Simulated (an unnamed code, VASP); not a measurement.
# AlN: VASP beside the unnamed code, part 2 of 2

Wanted: the spread between two codes on one cell, functional and k mesh. The cell is taken from a series of runs on this material, whose earlier steps may have relaxed, scaled, displaced or heated it; both programs get it as it stands.

VASP 6.6.1 and the unnamed code.

So far. Step 2 (VASP: single point, HSE06): The run ends at a pressure of 4.77 GPa, with forces up to 0.020 eV/Å.

## (3) the unnamed code: single point, HSE06

Level of this step: the unnamed code beside VASP: Kohn-Sham DFT, plane waves, HSE06 (unnamed code).

The unnamed code runs on its PAW soft_1 files.

The same cell, functional, mesh and smearing now go to the unnamed code.

File input.yaml:

```yaml
crystal:
  lattice:
    - [3.05120844, 0.0, 0.0]
    - [-1.52560422, 2.6424240213, 0.0]
    - [0.0, 0.0, 5.0406811308]
  atoms:
    - { symbol: Al, position: [0.3333333333, 0.6666666667, -0.0019714599] }
    - { symbol: Al, position: [0.6666666667, 0.3333333333, 0.4980285401] }
    - { symbol: "N", position: [0.6666666667, 0.3333333333, 0.1219094599] }
    - { symbol: "N", position: [0.3333333333, 0.6666666667, 0.6219094599] }
kpoints:
  mp_grid: { grid: [7, 7, 4] }
scf:
  occupations: { method: fermi_dirac, width: 0.02 }
hamiltonian:
  xc: hse06
  pseudopotentials: { kind: paw, paw: { folder: soft_1 } }
basis:
  ecutwfc: 600
output:
  forces: true
  stress: true
```

Run with:

```bash
dft run input.yaml --threads 8 --pin off --max-ram 18432MiB --backend cpu --events-out ev --progress --plain --runs-dir out
```

Numbers of over 12 decimals in the logs are rounded to 6 here.

Output:

```text
Warning: output.stress: scf.convergence.dr2_threshold = 1e-7 eV (the SCF's general default) is looser than the 4e-10 eV advised for a printed stress (1e-10 eV for each atom of the cell: 4). What an SCF threshold leaves in a stress goes as its square root, and in the free energy as the threshold itself, and one threshold admits the most on a small cell: [figures from the program's tests cut] Set scf.convergence.dr2_threshold to 4e-10 eV or tighter. The threshold is an SCF's pass mark: one that does not reach it within its budget of iterations ends unconverged, or closes short of it on a stop that the run arms, and scf.convergence.dr2_threshold's page says what that costs each kind of run
Warning: output.stress: scf.exx.energy_threshold = 1e-6 eV is looser than the 4e-8 eV advised for a stress under a hybrid functional (1e-8 eV for each atom of the cell: 4). Every SCF of the exchange loop can meet its threshold on dr2 while the loop round them stops early: no threshold on dr2 bounds what that leaves in the stress. Set scf.exx.energy_threshold to 4e-8 eV or tighter. The threshold is the loop's pass mark: a loop that does not reach it within its budget of cycles ends unconverged, and scf.exx.energy_threshold's page has the law
Engine: dft, aarch64-unknown-linux-gnu
Pseudopotentials: kind: paw
Pseudopotential: Al, paw, valence charge 3, recommended cutoff 420 eV (normal), soft_1/Al.paw
Pseudopotential: N, paw, valence charge 5, recommended cutoff 420 eV (normal), soft_1/N.paw
Functional definition: HSE06
  parameter a = 0.25
  parameter omega = 0.11/bohr
  exchange = pbe_x - a*pbe_x_sr(omega) + a*exact_x_sr(omega)
  correlation = pbe_c
Crystal: 4 atoms, lattice volume = 40.641 Å³
Basis set: ecut = 600 eV, 1317 PW (Γ), exchange–correlation on 50×50×90 points (8 copies of the dense FFT grid, shifted against one another)
Bands: 12, of which v1, the nominal top of the filled ones, is band 8 counted from 1 (7 counted from 0)
Symmetry: 12 space group operations
Space group: P63mc (ITA 186), of the structure as read, at distance tolerance 3.4e-5 Å
k-points: 24 of 196 (time reversal used)
Non-local potential: Al, projectors of the file, l = 0: 2, l = 1: 2, l = 2: 1
Non-local potential: N, projectors of the file, l = 0: 2, l = 1: 2, l = 2: 1
PAW form: soft (Blöchl's): semilocal exchange-correlation on the pseudo side does not see the compensation charge
PAW frozen core: Al, regenerated for the run's functional, and the local potential with it (the file was generated under x = pbe(κ = 0.804, μ = 0.219515), c = pbe(β = 0.066725))
PAW frozen core: N, regenerated for the run's functional, and the local potential with it (the file was generated under x = pbe(κ = 0.804, μ = 0.219515), c = pbe(β = 0.066725))
PAW one-centre angular grid: Al, 110 points (default); XC on 64 Gauss nodes
PAW one-centre angular grid: N, 110 points (default); XC on 64 Gauss nodes
Initial density: superposition of atomic densities (chi_scale 0.1, normalization cell, long waves kept (reshape's long-wave potential 0.00 eV rms))
Initial wavefunctions: pseudopotential atomic-orbital guess
Functional: x = pbe(κ = 0.804, μ = 0.219515), c = pbe(β = 0.066725), warm-up for x = pbe(κ = 0.804, μ = 0.219515) + 0.25 (exact − pbe) at short range (hse, ω = 0.207870 Å⁻¹), c = pbe(β = 0.066725); HSE06 as pw.x's `hse` composes it (authors' and Libxc's form: `xc: wpbeh`)
SCF iter   1: F=—  HF=-1851.465785 eV  |F-HF|=—  |Δ(HF+E_count)|=         —  Δρ=1.45e-1  dr2=1.02e1  ethr=1.00e-1  ⟨swp⟩=4.7  Hψ=1056  notcnv=0
preconditioner: auto → none  [insulator: Δε(μ)=5.809 eV  Ē_g=14.513 eV  σ=0.020 eV  W_gap=1.00  n_scr=2 (ndim 8)  ℏωp=23.3 eV  f_vac=0.000  D(μ)=0.00/eV (n_scr^D=0)]
iter 2 solved again at ethr=2.78e-3 eV; its pass at ethr=6.36e-2 eV (dr2=4.45e-1 eV) is discarded
SCF iter   2: F=—  HF=-1848.510024 eV  |F-HF|=—  |Δ(HF+E_count)|=    2.96e0  Δρ=3.70e-2  dr2=4.04e-1  ethr=2.78e-3  ⟨swp⟩=4.7  Hψ=1470  notcnv=0  defer=11
eigensolver tolerance schedule: the retry pair's looser diagonalisation over-reported the residual by 0.10 of it (diagonalisation noise at 0.11 of the residual, at the tolerance the schedule requests for it); recorded, not acted on — ethr = c·dr2/N_el stays at c = 1.0e-1
SCF iter   3: F=—  HF=-1848.430679 eV  |F-HF|=—  |Δ(HF+E_count)|=   7.93e-2  Δρ=1.43e-2  dr2=4.71e-2  ethr=2.52e-3  ⟨swp⟩=2.0  Hψ=578  notcnv=0  defer=2
SCF iter   4: F=-1848.427388 eV  HF=-1848.427461 eV  |F-HF|=7.29e-5  |Δ(HF+E_count)|=   3.22e-3  Δρ=9.48e-4  dr2=2.25e-4  ethr=2.94e-4  ⟨swp⟩=3.2  Hψ=622  notcnv=0  defer=5
SCF 1 stopped early in 4 iterations: F = -1848.427388 eV  dr2 = 2.25e-4
  greatest PAW one-centre occupation: 0.791 electrons in one spin orbital (limit 2), on the N atom at site 3 (counted from 0), in its partial waves of l = 0
Initial density: handed on by an earlier stage of this run
Initial wavefunctions: those handed on with the density
Functional: x = pbe(κ = 0.804, μ = 0.219515) + 0.25 (exact − pbe) at short range (hse, ω = 0.207870 Å⁻¹), c = pbe(β = 0.066725); HSE06 as pw.x's `hse` composes it (authors' and Libxc's form: `xc: wpbeh`)
Exchange kernel: α = 0.2500, screened, ω = 0.2079 Å⁻¹, Wigner–Seitz truncation, v(0) = 1045.7246 eV·Å³, q-mesh 7×7×4, nearest image of the exchange supercell L = 20.16 Å, pair-density grid 18×18×30, without the augmentation charges, whose exchange is taken in its separable form by FFT convolution over the k-point mesh (sized by the pseudopotential files, 24×24×45 at the most), smooth part of the exact exchange by density-matrix convolution
Frozen-core exchange: fock
SCF iter   1: F=—  HF=-1849.403734 eV  |F-HF|=—  |Δ(HF+E_count)|=         —  Δρ=7.00e-3  dr2=8.79e-3  ethr=1.41e-5  ⟨swp⟩=6.2  Hψ=1306  notcnv=0
preconditioner: auto → none  [insulator: Δε(μ)=5.867 eV  Ē_g=15.345 eV  σ=0.020 eV  W_gap=1.00  n_scr=2 (ndim 8)  ℏωp=23.3 eV  f_vac=0.000  D(μ)=0.00/eV (n_scr^D=0)]
SCF iter   2: F=—  HF=-1849.400608 eV  |F-HF|=—  |Δ(HF+E_count)|=   3.13e-3  Δρ=9.10e-4  dr2=6.09e-4  ethr=1.41e-5  ⟨swp⟩=3.0  Hψ=700  notcnv=0
SCF iter   3: F=—  HF=-1849.405280 eV  |F-HF|=—  |Δ(HF+E_count)|=   4.67e-3  Δρ=5.91e-4  dr2=1.44e-4  ethr=8.13e-7  ⟨swp⟩=4.0  Hψ=991  notcnv=0
SCF iter   4: F=—  HF=-1849.405243 eV  |F-HF|=—  |Δ(HF+E_count)|=   3.73e-5  Δρ=9.47e-5  dr2=1.08e-5  ethr=8.13e-7  ⟨swp⟩=2.0  Hψ=481  notcnv=0
SCF iter   5: F=-1849.405296 eV  HF=-1849.405297 eV  |F-HF|=1.02e-6  |Δ(HF+E_count)|=   5.38e-5  Δρ=5.97e-5  dr2=1.95e-6  ethr=2.00e-8  ⟨swp⟩=4.0  Hψ=857  notcnv=0
SCF 2 stopped early in 5 iterations: F = -1849.405296 eV  dr2 = 1.95e-6
  Residual-converged pass: ⟨swp⟩=3.0  Hψ=636  notcnv=0  max |occ|·‖R‖ = 6.5e-6 eV (tolerance 6.7e-6 eV)  dr2=1.94e-6  dr2_onsite=3.38e-8  max |Δocc| = 0.0e0
  greatest PAW one-centre occupation: 0.792 electrons in one spin orbital (limit 2), on the N atom at site 3 (counted from 0), in its partial waves of l = 0
hybrid outer 1: dexx = +5.636e-3 eV, tail = 7.51e-6 eV
Exchange kernel: α = 0.2500, screened, ω = 0.2079 Å⁻¹, Wigner–Seitz truncation, v(0) = 1045.7246 eV·Å³, q-mesh 7×7×4, nearest image of the exchange supercell L = 20.16 Å, pair-density grid 18×18×30, without the augmentation charges, whose exchange is taken in its separable form by FFT convolution over the k-point mesh (sized by the pseudopotential files, 24×24×45 at the most), smooth part of the exact exchange by density-matrix convolution
Frozen-core exchange: fock
SCF iter   1: F=—  HF=-1849.405273 eV  |F-HF|=—  |Δ(HF+E_count)|=         —  Δρ=2.77e-5  dr2=2.67e-7  ethr=2.35e-7  ⟨swp⟩=5.7  Hψ=789  notcnv=0
preconditioner: auto → none  [insulator: Δε(μ)=5.926 eV  Ē_g=15.366 eV  σ=0.020 eV  W_gap=1.00  n_scr=2 (ndim 8)  ℏωp=23.3 eV  f_vac=0.000  D(μ)=0.00/eV (n_scr^D=0)]
SCF iter   2: F=—  HF=-1849.405273 eV  |F-HF|=—  |Δ(HF+E_count)|=   2.41e-9  Δρ=7.28e-6  dr2=2.14e-8  ethr=1.23e-9  ⟨swp⟩=3.0  Hψ=624  notcnv=0
SCF iter   3: F=—  HF=-1849.405274 eV  |F-HF|=—  |Δ(HF+E_count)|=   6.46e-8  Δρ=6.97e-6  dr2=1.79e-8  ethr=6.50e-11  ⟨swp⟩=4.1  Hψ=843  notcnv=0  defer=3
SCF iter   4: F=-1849.405273 eV  HF=-1849.405273 eV  |F-HF|=4.89e-11  |Δ(HF+E_count)|=   6.15e-9  Δρ=5.20e-7  dr2=1.28e-10  ethr=6.50e-11  ⟨swp⟩=3.1  Hψ=668  notcnv=0
SCF 3 converged in 4 iterations: F = -1849.405273 eV  dr2 = 1.28e-10
  Residual-converged pass: ⟨swp⟩=3.0  Hψ=672  notcnv=0  max |occ|·‖R‖ = 4.5e-7 eV (tolerance 6.3e-7 eV)  dr2=1.52e-10  dr2_onsite=1.84e-11  max |Δocc| = 0.0e0
hybrid outer 2: dexx = +9.758e-8 eV, tail = 9.20e-10 eV, Δε = 1.48e-3 eV (about 2.14e-5 eV left of the loop's levels), ΔF = 9.18e-5 eV/Å (tail 3.02e-5)
hybrid SCF converged: 2 outer / 9 inner (+4 warm-up), last move |dexx| = 9.76e-8 eV, tail = 9.20e-10 eV
Stability not checked: this state was not tested for a lower state beside it, because the functional holds exact exchange (a hybrid, or Hartree-Fock), whose exchange loop this test does not read (fock_operator; see scf.lower_state_search)
Free energy (F): -1849.405274 eV
Frozen-core exchange: fock
Harris-Foulkes:  -1849.405274 eV  (|F-HF|=4.89e-11)
Internal energy: -1849.405274 eV  (E = F + TS)
E sigma→0 (E₀):  -1849.405274 eV
Fermi energy:    9.327252 eV
--- Per-component energies (eV) ---
  E_band       = 11.405743
  E_kinetic    = 316.806394
  E_local      = -414.868279  (includes V_loc(G=0)·N_el)
  E_nonlocal   = 87.638280
  E_hartree    = 154.419461
  E_xc         = -161.418796
  E_vxc        = -173.077270  (∫ρ·V_xc dr)
  E_exx        = -36.101062  (= α·E_x^exact, valence–valence)
  E_paw        = -1198.354461  (= ΣΔE_a)
  E_vpaw       = -41.729950  (= ΣTr[D̂ρ^β])
  E_aug_tail   = 0.000038  (compensation charges beyond the density's cutoff)
  E_ewald      = -597.392860
  E_core_change = -0.133989  (= ΣΔE_core)
  E_smearing   = -0.000000  (= −TS)
  E_closure    = 0.000002  (closes the sum)
  Σ components = -1849.405274   (vs F -1849.405274, Δ=-2.27e-13)
--- Forces (eV/Å), atoms counted from 1 ---
  atom   1  Al     0.00000000    -0.00000000     0.02235249
  atom   2  Al     0.00000000     0.00000000     0.02235249
  atom   3  N     -0.00000000    -0.00000000    -0.02235873
  atom   4  N      0.00000000     0.00000000    -0.02235873
  max |Σ_I F_I| component: 1.25e-5 eV/Å
--- Stress (GPa, compression-positive) ---
        8.297714       0.000000       0.000000
        0.000000       8.297714       0.000000
        0.000000       0.000000      -2.053135
  P = ⅓ Tr σ = 4.8474 GPa (48.474 kbar)
--- Band table (eV; the first three rows and the last of 24) ---
  k-point 0: bands = ["-10.3075", "-8.0891", "-0.2019", "5.7294", "5.7294", "6.3098", "6.3562", "6.3562", "12.2819", "15.2200"]
  k-point 1: bands = ["-10.0610", "-8.5320", "0.6613", "5.0397", "5.8167", "5.8167", "6.2598", "6.2598", "13.3053", "15.3010"]
  k-point 2: bands = ["-9.3851", "-9.3851", "2.7059", "2.7059", "6.0338", "6.0338", "6.0338", "6.0338", "14.8189", "14.8189"]
  k-point 23: bands = ["-7.5663", "-7.5663", "1.1393", "1.1393", "2.7156", "2.7156", "5.4353", "5.4353", "14.8089", "14.8089"]
  guard bands above this table: 2 of the run's 12 bands. The solve was not asked for them (output.publish_guard_bands: true or output.eigenvalues: true publishes all)
```

Together with a second run for the bands (not shown), it took 3.5 min on 8 threads of Arm Neoverse V1, shared host.

The column dr2 measures how far the density is from self-consistency, as an energy; F and HF (Harris–Foulkes) agree once it is small.

The run ends at a pressure of 4.85 GPa, with forces up to 0.022 eV/Å.

## (4) Side by side

Known differences besides the potentials themselves: exact exchange at q = 0 is treated differently, which shows on coarse meshes; VASP keeps PBE cores, the unnamed code makes them for the functional; the cutoff is 600 eV in the unnamed code and 520 eV in VASP; VASP takes a coarser grid for exact exchange (PRECFOCK = Fast). Total energies have different zeros and are not compared.

The two programs side by side:

```csv
quantity,unnamed code,VASP,difference
pressure (GPa),4.85,4.77,+0.08
gap on the k mesh (eV),5.926,5.918,+0.008
```

The largest component of a force difference here is 2 meV/Å. A gap on the mesh is an upper bound, since the band edges may lie between its points.

## (5) What came out

```
difference in gap on the k mesh (single point, HSE06) : 0.0080 eV
```

What this shows: The difference in gap on the k mesh is 0.0080 eV (single point, HSE06), within the 0.08 eV picked in this series as the mark of a large difference. How closely two codes agree says nothing of how well the functional describes the real material.

[Lines on the potential files, build, host, timing and source positions are cut from VASP's logs without a mark.]

[Logs are printed without paths, hosts, clocks, repeated set-up lines and the standing remarks that a program may print on its own settings, such as how far it seeks lower states.]

[Hosts, paths, dates, database ids (printed as entryN), source tags and the programs' standing remarks are cut or masked in the printed files.]

[VASP runs that did not converge can be left out without a line of their own.]
